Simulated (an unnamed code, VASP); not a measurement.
## AlN: VASP beside the unnamed code

Wanted: the spread between two codes on one cell, functional and k mesh. The cell is taken from a series of runs on this material, whose earlier steps may have relaxed, scaled, displaced or heated it; both programs get it as it stands.

Calculated with the unnamed code; plane waves, with VASP 6.6.1 beside it; PBEsol.

## 1. Starting point

The structure is cubic, space group Fm-3m (No. 225). Conventional cell: a = 4.050 Å, b = 4.050 Å, c = 4.050 Å, α = 90.00°, β = 90.00°, γ = 90.00°. Nearest to Al lie 6 N at 2.02 to 2.03 Å. N has 6 Al at 2.02 Å nearest. Farther neighbours and most contacts between anions are not listed.

As a file:

```cif
data_structure
_symmetry_space_group_name_H-M 'P 1'
_symmetry_Int_Tables_number 1
_cell_length_a 5.7276
_cell_length_b 5.7276
_cell_length_c 5.7276
_cell_angle_alpha 60.000
_cell_angle_beta 60.000
_cell_angle_gamma 60.000
_cell_volume 132.86
loop_
_atom_site_label
_atom_site_type_symbol
_atom_site_fract_x
_atom_site_fract_y
_atom_site_fract_z
_atom_site_occupancy
Al1 Al 0.00000 0.00000 0.00000 1
Al2 Al 0.00000 0.00000 0.50000 1
Al3 Al 0.00000 0.50000 0.00000 1
Al4 Al 0.00000 0.50000 0.50000 1
Al5 Al 0.50000 0.00000 0.00000 1
Al6 Al 0.50000 0.00000 0.50000 1
Al7 Al 0.50000 0.50000 0.00000 1
Al8 Al 0.50000 0.50000 0.50000 1
N9 N 0.25000 0.25000 0.25000 1
N10 N 0.25000 0.25000 0.75000 1
N11 N 0.25000 0.75000 0.25000 1
N12 N 0.25000 0.75000 0.75000 1
N13 N 0.75000 0.25000 0.25000 1
N14 N 0.75000 0.25000 0.75000 1
N15 N 0.75000 0.75000 0.25000 1
N16 N 0.75000 0.75000 0.75000 1
```

## 2. VASP: relaxation of cell and atoms, PBEsol

The relaxed volume is the usual yardstick between codes: in a stiff, nearly cubic crystal its relative difference is about their pressure difference at one cell divided by the bulk modulus.

Lines of VASP's logs that name or quote its potential files are left out.

Contents of INCAR:

```
SYSTEM = AlN
PREC = Accurate
ENCUT = 600
EDIFF = 1E-07
NELM = 120
ISMEAR = -1
SIGMA = 0.02
LREAL = .FALSE.
ALGO = Normal
GGA = PS
NBANDS = 48
LORBIT = 11
LWAVE = .FALSE.
LCHARG = .FALSE.
ISIF = 3
IBRION = 2
NSW = 80
EDIFFG = -0.005
LASPH = .TRUE.
GGA_COMPAT = .FALSE.
NELMIN = 4
EFERMI = MIDGAP
KPAR = 4
```

Contents of POSCAR:

```
AlN
1.0
    0.0000000000      4.0500000000      4.0500000000
    4.0500000000      0.0000000000      4.0500000000
    4.0500000000      4.0500000000      0.0000000000
Al N
8 8
Direct
    0.0000000000      0.0000000000      0.0000000000
    0.0000000000      0.0000000000      0.5000000000
    0.0000000000      0.5000000000      0.0000000000
    0.0000000000      0.5000000000      0.5000000000
    0.5000000000      0.0000000000      0.0000000000
    0.5000000000      0.0000000000      0.5000000000
    0.5000000000      0.5000000000      0.0000000000
    0.5000000000      0.5000000000      0.5000000000
    0.2500000000      0.2500000000      0.2500000000
    0.2500000000      0.2500000000      0.7500000000
    0.2500000000      0.7500000000      0.2500000000
    0.2500000000      0.7500000000      0.7500000000
    0.7500000000      0.2500000000      0.2500000000
    0.7500000000      0.2500000000      0.7500000000
    0.7500000000      0.7500000000      0.2500000000
    0.7500000000      0.7500000000      0.7500000000
```

Contents of KPOINTS:

```
Automatic mesh
0
Gamma
6 6 6
0 0 0
```

Potentials, in the order of the species: Al and N (PBE family, release 64).

Launch:

```bash
$ mpirun -np 4 vasp_std
```

Numbers of over 12 decimals in the logs are rounded to 6 here.

The program printed:

```text
[banner, memory and clock lines left out]
running    4 mpi-ranks, on    1 nodes
 distrk:  each k-point on    1 cores,    4 groups
 distr:  one band on    1 cores,    1 groups

 POSCAR found type information on POSCAR AlN
 POSCAR found :  2 types and      16 ions
|                                                                             |
|               ----> ADVICE to this user running VASP <----                  |
|                                                                             |
|     You enforced a specific xc type in the INCAR file but a different       |
|     [... a line on the potential file left out ...]
|     I HOPE YOU KNOW WHAT YOU ARE DOING!                                     |
|                                                                             |

 LDA part: xc-table for (Slater+PW92), standard interpolation
 POSCAR, INCAR and KPOINTS ok, starting setup
 FFT: planning ... GRIDC
 FFT: planning ... GRID_SOFT
 FFT: planning ... GRID
 WAVECAR not read
 entering main loop
       N       E                     dE             d eps       ncg     rms          rms(c)
DAV:   1     0.260002885235E+03    0.26000E+03   -0.32944E+04  1536   0.138E+03
DAV:   2    -0.115198007147E+03   -0.37520E+03   -0.35537E+03  1960   0.282E+02
DAV:   3    -0.136270317360E+03   -0.21072E+02   -0.20947E+02  1984   0.741E+01
DAV:   4    -0.136484555505E+03   -0.21424E+00   -0.21383E+00  1920   0.808E+00
DAV:   5    -0.136487912377E+03   -0.33569E-02   -0.33557E-02  1904   0.101E+00    0.205E+01
DAV:   6    -0.123865686544E+03    0.12622E+02   -0.42363E+01  1936   0.261E+01    0.739E+00
DAV:   7    -0.123716927570E+03    0.14876E+00   -0.21004E+00  1856   0.606E+00    0.508E+00
DAV:   8    -0.123617046485E+03    0.99881E-01   -0.19591E-01  1792   0.235E+00    0.745E-01
DAV:   9    -0.123605157858E+03    0.11889E-01   -0.42525E-02  1928   0.807E-01    0.401E-01
DAV:  10    -0.123605602877E+03   -0.44502E-03   -0.39866E-03  1808   0.270E-01    0.308E-01
DAV:  11    -0.123605322030E+03    0.28085E-03   -0.85884E-04  1840   0.120E-01    0.500E-02
DAV:  12    -0.123605319996E+03    0.20340E-05   -0.17995E-05  1848   0.228E-02    0.184E-02
DAV:  13    -0.123605317599E+03    0.23966E-05   -0.85075E-06  1936   0.118E-02    0.146E-03
DAV:  14    -0.123605317287E+03    0.31248E-06   -0.19705E-07  1344   0.228E-03    0.314E-03
DAV:  15    -0.123605317385E+03   -0.98910E-07   -0.54193E-08  1080   0.117E-03
   1 F= -.12360532E+03 E0= -.12360532E+03  d E =-.123605E+03
 curvature:   0.00 expect dE= 0.000E+00 dE for cont linesearch  0.000E+00
 trial: gam= 0.00000 g(F)=  0.131E-58 g(S)=  0.856E-02 ort = 0.000E+00 (trialstep = 0.100E+01)
 search vector abs. value=  0.856E-02
 bond charge predicted
       N       E                     dE             d eps       ncg     rms          rms(c)
DAV:   1    -0.123617642381E+03   -0.12325E-01   -0.28962E-01  1832   0.263E+00    0.755E-01
DAV:   2    -0.123605790492E+03    0.11852E-01   -0.38100E-02  1832   0.800E-01    0.210E-01
DAV:   3    -0.123605568459E+03    0.22203E-03   -0.26075E-03  1808   0.233E-01    0.645E-02
DAV:   4    -0.123605509080E+03    0.59379E-04   -0.10635E-04  1840   0.453E-02    0.363E-02
DAV:   5    -0.123605495343E+03    0.13736E-04   -0.17707E-05  1872   0.193E-02    0.142E-02
DAV:   6    -0.123605495649E+03   -0.30531E-06   -0.37640E-06  1832   0.799E-03    0.183E-03
DAV:   7    -0.123605495544E+03    0.10518E-06   -0.11552E-07  1040   0.168E-03    0.129E-03
DAV:   8    -0.123605495538E+03    0.59276E-08   -0.30891E-08  1008   0.772E-04
   2 F= -.12360550E+03 E0= -.12360550E+03  d E =-.178152E-03
 trial-energy change:   -0.000178  1 .order   -0.000139   -0.008563    0.008286
 step:   0.5117(harm=  0.5082)  dis= 0.00000  next Energy=  -123.607514 (dE=-0.220E-02)
 bond charge predicted
       N       E                     dE             d eps       ncg     rms          rms(c)
DAV:   1    -0.123610439669E+03   -0.49441E-02   -0.68965E-02  1792   0.128E+00    0.369E-01
DAV:   2    -0.123607593224E+03    0.28464E-02   -0.92414E-03  1832   0.393E-01    0.102E-01
DAV:   3    -0.123607540963E+03    0.52261E-04   -0.60765E-04  1768   0.112E-01    0.313E-02
DAV:   4    -0.123607524922E+03    0.16041E-04   -0.25146E-05  1840   0.220E-02    0.174E-02
DAV:   5    -0.123607518668E+03    0.62544E-05   -0.42105E-06  1816   0.936E-03    0.684E-03
DAV:   6    -0.123607518137E+03    0.53050E-06   -0.84124E-07  1720   0.377E-03    0.916E-04
DAV:   7    -0.123607518179E+03   -0.42262E-07   -0.24831E-08   912   0.784E-04
   3 F= -.12360752E+03 E0= -.12360752E+03  d E =-.220079E-02
 curvature:  -0.25 expect dE=-0.188E-07 dE for cont linesearch -0.188E-07
 trial: gam= 0.00000 g(F)=  0.977E-59 g(S)=  0.740E-07 ort =-0.252E-04 (trialstep = 0.902E+00)
 search vector abs. value=  0.741E-07
 reached required accuracy - stopping structural energy minimisation
```

Hardware: 4 MPI ranks of Intel Xeon Platinum 8259CL at 2.50GHz (Skylake/Cascade Lake), shared host.

From OUTCAR (step 2):

```text
ion  position               nearest neighbor table
   1  0.000  0.000  0.000-  10 2.02  11 2.02  12 2.02  13 2.02  14 2.02  15 2.02   2 2.86   3 2.86
                             5 2.86   2 2.86   4 2.86   6 2.86   3 2.86   4 2.86   7 2.86   5 2.86
   2  0.000  0.000  0.500-   9 2.02  11 2.02  12 2.02  13 2.02  14 2.02  16 2.02   1 2.86   4 2.86
                             6 2.86   1 2.86   3 2.86   5 2.86   3 2.86   4 2.86   8 2.86   5 2.86
   3  0.000  0.500  0.000-   9 2.02  10 2.02  12 2.02  13 2.02  15 2.02  16 2.02   1 2.86   4 2.86
                             7 2.86   2 2.86   4 2.86   8 2.86   1 2.86   2 2.86   5 2.86   5 2.86
   4  0.000  0.500  0.500-   9 2.02  10 2.02  11 2.02  14 2.02  15 2.02  16 2.02   2 2.86   3 2.86
                             8 2.86   1 2.86   3 2.86   7 2.86   1 2.86   2 2.86   6 2.86   6 2.86
   5  0.500  0.000  0.000-   9 2.02  10 2.02  11 2.02  14 2.02  15 2.02  16 2.02   1 2.86   6 2.86
                             7 2.86   2 2.86   6 2.86   8 2.86   3 2.86   7 2.86   8 2.86   1 2.86
   6  0.500  0.000  0.500-   9 2.02  10 2.02  12 2.02  13 2.02  15 2.02  16 2.02   2 2.86   5 2.86
                             8 2.86   1 2.86   5 2.86   7 2.86   4 2.86   7 2.86   8 2.86   1 2.86
   7  0.500  0.500  0.000-   9 2.02  11 2.02  12 2.02  13 2.02  14 2.02  16 2.02   3 2.86   5 2.86
                             8 2.86   4 2.86   6 2.86   8 2.86   1 2.86   5 2.86   6 2.86   1 2.86
   8  0.500  0.500  0.500-  10 2.02  11 2.02  12 2.02  13 2.02  14 2.02  15 2.02   4 2.86   6 2.86
                             7 2.86   3 2.86   5 2.86   7 2.86   2 2.86   5 2.86   6 2.86   2 2.86
   9  0.250  0.250  0.250-   2 2.02   3 2.02   4 2.02   5 2.02   6 2.02   7 2.02
  10  0.250  0.250  0.750-   1 2.02   3 2.02   4 2.02   5 2.02   6 2.02   8 2.02
  11  0.250  0.750  0.250-   1 2.02   2 2.02   4 2.02   5 2.02   7 2.02   8 2.02
  12  0.250  0.750  0.750-   1 2.02   2 2.02   3 2.02   6 2.02   7 2.02   8 2.02
  13  0.750  0.250  0.250-   1 2.02   2 2.02   3 2.02   6 2.02   7 2.02   8 2.02
  14  0.750  0.250  0.750-   1 2.02   2 2.02   4 2.02   5 2.02   7 2.02   8 2.02
  15  0.750  0.750  0.250-   1 2.02   3 2.02   4 2.02   5 2.02   6 2.02   8 2.02
  16  0.750  0.750  0.750-   2 2.02   3 2.02   4 2.02   5 2.02   6 2.02   7 2.02

  LATTYP: Found a face centered cubic cell.
 ALAT       =     8.1000000000

 Subroutine GETGRP returns: Found 48 space group operations
 (whereof 48 operations were pure point group operations)

The static configuration has the point symmetry O_h .

 Found     16 irreducible k-points:

   k-points           NKPTS =     16   k-points in BZ     NKDIM =     16   number of bands    NBANDS=     48

   dimension x,y,z NGX =    48 NGY =   48 NGZ =   48
   dimension x,y,z NGXF=    96 NGYF=   96 NGZF=   96

   ENCUT  =  600.0 eV  44.10 Ry    6.64 a.u.  11.44 11.44 11.44*2*pi/ulx,y,z

   NELECT =      64.0000    total number of electrons

 k-points in reciprocal lattice and weights: Automatic mesh
   0.00000000  0.00000000  0.00000000       0.005
   0.16666667  0.00000000  0.00000000       0.037
   0.33333333  0.00000000  0.00000000       0.037
   0.50000000  0.00000000  0.00000000       0.019
   0.16666667  0.16666667  0.00000000       0.028
   0.33333333  0.16666667  0.00000000       0.111
   0.50000000  0.16666667  0.00000000       0.111
  -0.33333333  0.16666667  0.00000000       0.111
  -0.16666667  0.16666667  0.00000000       0.056
[...]
-0.33333333  0.33333333  0.16666667       0.111
  -0.33333333  0.50000000  0.16666667       0.056

 average (electrostatic) potential at core
       1 -68.8510       2 -68.8510       3 -68.8510       4 -68.8510       5 -68.8510
       6 -68.8510       7 -68.8510       8 -68.8510       9 -57.0048      10 -57.0048
      11 -57.0048      12 -57.0048      13 -57.0048      14 -57.0048      15 -57.0048
      16 -57.0048

 E-fermi :  12.1557

 k-point     1 :       0.0000    0.0000    0.0000
  band No.  band energies     occupation
    ...
     28       8.7901      2.00000
     29       8.7901      2.00000
     30       9.8805      2.00000
     31       9.8805      2.00000
     32       9.8805      2.00000
     33      14.4309      0.00000
     34      14.4309      0.00000
     35      14.4309      0.00000
     36      15.0198      0.00000
     37      15.0198      0.00000
    ...

 k-point     2 :       0.1667    0.0000    0.0000
  band No.  band energies     occupation
    ...
     28       8.8519      2.00000
     29       8.8519      2.00000
     30       9.1429      2.00000
     31       9.7928      2.00000
     32       9.7928      2.00000
     33      14.7827      0.00000
     34      14.7827      0.00000
     35      14.7827      0.00000
     36      15.6529      0.00000
     37      15.6529      0.00000
    ...

 k-point     3 :       0.3333    0.0000    0.0000
  band No.  band energies     occupation
    ...
     28       8.2696      2.00000
     29       9.0271      2.00000
     30       9.0271      2.00000
     31       9.5667      2.00000
     32       9.5667      2.00000
     33      15.4423      0.00000
     34      15.4423      0.00000
     35      15.4423      0.00000
     36      16.3169      0.00000
     37      16.6844      0.00000
    ...

  Total        0.0028607      0.0028607      0.0028607      0.0000000      0.0000000      0.0000000
  in kB        0.0346530      0.0346530      0.0346530      0.0000000      0.0000000      0.0000000
  external PRESSURE =       0.0346530 kB  Pullay stress =       0.0000000 kB

  energy-cutoff  :      600.00
  volume of cell :      132.26
      direct lattice vectors                 reciprocal lattice vectors
     0.000000000  4.043919776  4.043919776    -0.123642413  0.123642413  0.123642413
     4.043919776 -0.000000000  4.043919776     0.123642413 -0.123642413  0.123642413
     4.043919776  4.043919776 -0.000000000     0.123642413  0.123642413 -0.123642413

 POSITION                                       TOTAL-FORCE (eV/Angst)
 -----------------------------------------------------------------------------------
      0.00000     -0.00000      0.00000         0.000000      0.000000      0.000000
      2.02196      2.02196     -0.00000         0.000000     -0.000000     -0.000000
      2.02196     -0.00000      2.02196        -0.000000     -0.000000      0.000000
      4.04392      2.02196      2.02196        -0.000000      0.000000      0.000000
      0.00000      2.02196      2.02196        -0.000000      0.000000      0.000000
      2.02196      4.04392      2.02196         0.000000      0.000000     -0.000000
      2.02196      2.02196      4.04392         0.000000     -0.000000      0.000000
      4.04392      4.04392      4.04392         0.000000     -0.000000     -0.000000
      2.02196      2.02196      2.02196         0.000000      0.000000      0.000000
      4.04392      4.04392      2.02196        -0.000000     -0.000000     -0.000000
      4.04392      2.02196      4.04392        -0.000000      0.000000     -0.000000
      6.06588      4.04392      4.04392         0.000000      0.000000     -0.000000
      2.02196      4.04392      4.04392        -0.000000     -0.000000      0.000000
      4.04392      6.06588      4.04392         0.000000      0.000000     -0.000000
      4.04392      4.04392      6.06588         0.000000      0.000000     -0.000000
      6.06588      6.06588      6.06588        -0.000000     -0.000000      0.000000
 -----------------------------------------------------------------------------------
    total drift:                               -0.000000     -0.000000      0.000000

  FREE ENERGIE OF THE ION-ELECTRON SYSTEM (eV)
  ---------------------------------------------------
  free  energy   TOTEN  =      -123.6075181793 eV

  energy  without entropy=     -123.6075181793  energy(sigma->0) =     -123.60751818

 reached required accuracy - stopping structural energy minimisation

 total charge
# of ion       s       p       d       tot
------------------------------------------
    1        0.319   0.408   0.000   0.727
    2        0.319   0.408   0.000   0.727
    3        0.319   0.408   0.000   0.727
    4        0.319   0.408   0.000   0.727
    5        0.319   0.408   0.000   0.727
    6        0.319   0.408   0.000   0.727
    7        0.319   0.408   0.000   0.727
    8        0.319   0.408   0.000   0.727
    9        1.210   2.633   0.000   3.843
   10        1.210   2.633   0.000   3.843
   11        1.210   2.633   0.000   3.843
   12        1.210   2.633   0.000   3.843
   13        1.210   2.633   0.000   3.843
   14        1.210   2.633   0.000   3.843
   15        1.210   2.633   0.000   3.843
   16        1.210   2.633   0.000   3.843
--------------------------------------------------
tot         12.230  24.329   0.000  36.559

[... 3 further parts left out ...]
```

The run keeps the 48 symmetry operations of its start, so it cannot find a distortion of lower symmetry.

[end of part 1 of 2]

[Lines on the potential files, build, host, timing and source positions are cut from VASP's logs without a mark.]

[Logs are printed without paths, hosts, clocks, repeated set-up lines and the standing remarks that a program may print on its own settings, such as how far it seeks lower states.]

[Hosts, paths, dates, database ids (printed as entryN), source tags and the programs' standing remarks are cut or masked in the printed files.]

[VASP runs that did not converge can be left out without a line of their own.]
